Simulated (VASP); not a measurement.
Method: PBEsol GGA, VASP's PBE PAW potentials (set 64) (plane waves; VASP).

VASP input:

File KPOINTS:
```
Automatic mesh
0
Gamma
9 9 9
0 0 0
```

**INCAR**
```
SYSTEM = YN
PREC = Accurate
ENCUT = 620
EDIFF = 1E-6
NELM = 100
ALGO = Normal
LREAL = .FALSE.
LASPH = .TRUE.
ISMEAR = 0
SIGMA = 0.05
GGA = PS
LMAXMIX = 4
LWAVE = .FALSE.
LCHARG = .FALSE.
IBRION = 2
ISIF = 3
NSW = 40
EDIFFG = -0.02
```

**POSCAR**
```
YN
1
    0.0000000000     2.4277562656     2.4277562656
    2.4277562656    -0.0000000000     2.4277562656
    2.4277562656     2.4277562656     0.0000000000
Y N
1 1
Direct
  0.0000000000   0.0000000000   0.0000000000
  0.5000000000   0.5000000000   0.5000000000
```

POTCAR, in this order: Y_sv N (PBE.64 set). Program: vasp_std.

The resulting files:

File OUTCAR:
```
 ion  position               nearest neighbor table
   1  0.000  0.000  0.000-   2 2.43   2 2.43   2 2.43   2 2.43   2 2.43   2 2.43
   2  0.500  0.500  0.500-   1 2.43   1 2.43   1 2.43   1 2.43   1 2.43   1 2.43
  LATTYP: Found a face centered cubic cell.
 ALAT       =     4.8555125312
 Subroutine PRICEL returns:
 Original cell was already a primitive cell.
 Subroutine GETGRP returns: Found 48 space group operations
The static configuration has the point symmetry O_h .
The dynamic configuration has the point symmetry O_h .
 Subroutine INISYM returns: Found 48 space group operations
 Subroutine IBZKPT returns following result:
 Found     35 irreducible k-points:

 Following reciprocal coordinates:
            Coordinates               Weight
  0.000000  0.000000  0.000000      1.000000
  0.111111  0.000000  0.000000      8.000000
  0.222222  0.000000  0.000000      8.000000
  0.333333  0.000000  0.000000      8.000000
  0.444444  0.000000  0.000000      8.000000
  0.111111  0.111111  0.000000      6.000000
  0.222222  0.111111  0.000000     24.000000
  0.333333  0.111111  0.000000     24.000000
  0.444444  0.111111  0.000000     24.000000
...
```

### OSZICAR
```
       N       E                     dE             d eps       ncg     rms          rms(c)
DAV:   1     0.631981749057E+02    0.63198E+02   -0.97118E+03   840   0.154E+03
DAV:   2    -0.184051842232E+02   -0.81603E+02   -0.75454E+02  1088   0.285E+02
DAV:   3    -0.223780643964E+02   -0.39729E+01   -0.39398E+01  1092   0.568E+01
DAV:   4    -0.225102140560E+02   -0.13215E+00   -0.13207E+00  1116   0.932E+00
DAV:   5    -0.225128417583E+02   -0.26277E-02   -0.26276E-02  1080   0.116E+00    0.337E+01
DAV:   6    -0.193315649459E+02    0.31813E+01   -0.16032E+01  1024   0.306E+01    0.334E+01
DAV:   7    -0.191636197887E+02    0.16795E+00   -0.12611E+00  1056   0.867E+00    0.245E+01
DAV:   8    -0.191430124631E+02    0.20607E-01   -0.26173E-01  1052   0.497E+00    0.805E+00
DAV:   9    -0.191323890273E+02    0.10623E-01   -0.41332E-02  1084   0.177E+00    0.740E-01
DAV:  10    -0.191324447655E+02   -0.55738E-04   -0.54232E-04  1044   0.245E-01    0.640E-01
DAV:  11    -0.191325539284E+02   -0.10916E-03   -0.89299E-04   948   0.326E-01    0.958E-02
DAV:  12    -0.191325449507E+02    0.89778E-05   -0.75253E-05  1016   0.861E-02    0.111E-01
DAV:  13    -0.191325448003E+02    0.15035E-06   -0.30829E-06   980   0.195E-02
   1 F= -.19132545E+02 E0= -.19132515E+02  d E =-.191325E+02
```

**OUTCAR**
```
------------------------ aborting loop because EDIFF is reached ----------------------------------------
  FORCE on cell =-STRESS in cart. coord.  units (eV):
  Direction    XX          YY          ZZ          XY          YZ          ZX
  --------------------------------------------------------------------------------------
  Total       -0.0285060     -0.0285060     -0.0285060     -0.0000000     -0.0000000      0.0000000
  in kB       -1.5958848     -1.5958848     -1.5958848     -0.0000000     -0.0000000      0.0000000
  external PRESSURE =      -1.5958848 kB  Pullay stress =       0.0000000 kB
  volume of cell :       28.62
      direct lattice vectors                 reciprocal lattice vectors
     0.000000000  2.427756266  2.427756266    -0.205951482  0.205951482  0.205951482
     2.427756266  0.000000000  2.427756266     0.205951482 -0.205951482  0.205951482
     2.427756266  2.427756266  0.000000000     0.205951482  0.205951482 -0.205951482
 POSITION                                       TOTAL-FORCE (eV/Angst)
 -----------------------------------------------------------------------------------
      0.00000      0.00000      0.00000         0.000000      0.000000      0.000000
      2.42776      2.42776      2.42776        -0.000000     -0.000000     -0.000000
 -----------------------------------------------------------------------------------
    total drift:                                0.000000      0.000000      0.000000
  FREE ENERGIE OF THE ION-ELECTRON SYSTEM (eV)
  ---------------------------------------------------
  free  energy   TOTEN  =       -19.1325448003 eV

  energy  without entropy=      -19.1324858631  energy(sigma->0) =      -19.13251533

 reached required accuracy - stopping structural energy minimisation
```
(Selected blocks of OUTCAR.)

The compound is YN in the rock salt structure. It was relaxed first.
